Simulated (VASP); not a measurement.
```
Ag
1.0
    0.00000     2.02273     2.02273
    2.02273     0.00000     2.02273
    2.02273     2.02273     0.00000
Ag
1
Direct
  0.00000   0.00000   0.00000
```

Method: PBEsol GGA, VASP's PBE PAW potentials (set 64) (plane waves; VASP). Settings: 480 eV cut-off, 14×14×14 Γ-centred mesh, first-order Methfessel-Paxton smearing of 0.10 eV, potentials Ag.

Stress in GPa, positive for a compressed cell; the cube axes lie along x, y and z, and the ions stay on their sites.

```tsv
strain	σxx	σyy	σzz
none	0.51	0.51	0.51
εxx = -1.5 %, εyy = -1.5 %	4.94	4.94	3.86
εxx = +0.5 %, εyy = +0.5 %	-0.78	-0.78	-0.48
εxx = -0.5 %, εyy = -0.5 %, εzz = -0.5 %	2.44	2.44	2.44
εzz = -1.0 %	1.55	1.55	2.26
εxx = -2.0 %, εyy = -2.0 %, εzz = -2.0 %	9.38	9.38	9.38
εyy = -1.5 %	2.10	3.18	2.10
```

Q: Fit C11 and C12 to these rows, and predict the stress for εxx = +4.0 %, εyy = +4.0 %, εzz = +4.0 %.

A: Least squares on Δσ_i = −C11 ε_i − C12 (ε_j + ε_k) over all components shown gives C11 = 191 GPa and C12 = 119 GPa, and so σxx, σyy, σzz = -16.67, -16.67, -16.67 GPa. The run gave -9.57, -9.57, -9.57 GPa; the difference holds the non-linear terms and numerical noise.

Left out are shears, moved atoms, failed runs and, from the fit, strains over 2.5 %.

The compound is Ag in the fcc structure.
